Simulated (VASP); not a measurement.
A 63-atom supercell of BN (zinc blende) holds B vacancy in charge state +0. It is relaxed twice with PBE, and the energy of each geometry is then computed with HSE06, with the total moment held at 1 and at 3 μB. The numbers are results of HSE06 screened hybrid, VASP's PBE PAW potentials (set 64) (plane waves; VASP), not measurements. Settings: PREC = Normal, LREAL = Auto, ISYM = 0, EDIFF = 1E-5, 400 eV cut-off, 1×1×1 Γ-centred mesh, Gaussian smearing of 0.050 eV, potentials B N.

The supercell is sampled at Γ alone, which is coarse: total energies, pressure and levels can be off, energies of defects by several tenths of an eV.

Which spin state lies lower, and by how much?

The state with 3 μB lies lower, by 0.34 eV. The state with 1 μB is a broken-symmetry one, not a pure doublet: three of the N atoms around the vacancy have their moments up and the fourth has its moment down.

The cell is a supercell with a defect, built from BN (zinc blende). The cell's shape and the atoms' positions come from PBE.
